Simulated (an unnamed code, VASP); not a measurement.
# ScAlCN: VASP beside the unnamed code

```
Sc Al N C
1.0
     1.64988    2.85768    0.00000
    -1.64988    2.85768    0.00000
     0.00000   -1.90512   10.16145
Sc Al N C
2 2 2 2
Direct
  0.00000 0.00000 0.00000
  0.50000 0.50000 0.50000
  0.73876 0.73876 0.21627
  0.26124 0.26124 0.78373
  0.20251 0.20251 0.60754
  0.79749 0.79749 0.39246
  0.62270 0.62270 0.86811
  0.37730 0.37730 0.13189
```

The cell was built by a generator and needn't be a form met in nature.

Alike in both runs: functional r2SCAN; k mesh 6 × 6 × 6; no spin polarisation.

The unnamed code relaxed the structure, and its values are those at the end. VASP's run is a single point on that final structure, the one shown.

|  | VASP | unnamed code |
| --- | --- | --- |
| version | VASP 6.6.1 | unnamed code |
| potentials or method | VASP PAW PBE potentials, release 64 (Sc_sv, Al, N, C) | PAW plane waves |
| plane-wave cutoff (eV) | 520 | 500 |
| occupations | fermi-dirac, width 0.1 eV | fermi-dirac |
| valence electrons in the cell | 46 | 46 |

```csv
,VASP,unnamed code,unnamed code less VASP
pressure (GPa),1.7,1.1,-0.59
rms of the force components (eV/Å),0.032,0.001,-0.0309
```

The unnamed code warned: «stress_scf_threshold_loose».

Caveats: the k mesh is coarse (spacing up to 0.37 Å⁻¹), so the values aren't converged; the PAW data sets were made with another functional, which shifts forces and pressure a little (VASP).

How long it took:

|  | VASP | unnamed code |
| --- | --- | --- |
| wall time | not given | 24 s |
| run on | 1 core | 2 threads |
| processor | AMD EPYC 7R43 (Zen 3) | AMD EPYC 9R14 (Zen 4) |
| launch command | `mpirun -np 1 vasp_std > vasp.out` | `dft run input.yaml --threads 2 --pin off --max-ram 3584MiB --backend cpu --events-out ev --progress --plain --runs-dir out` |

Each run was timed once on a host shared with other jobs, which can slow it. The unnamed code's time covers its whole relaxation, of 5 steps. The unnamed code was a development build.
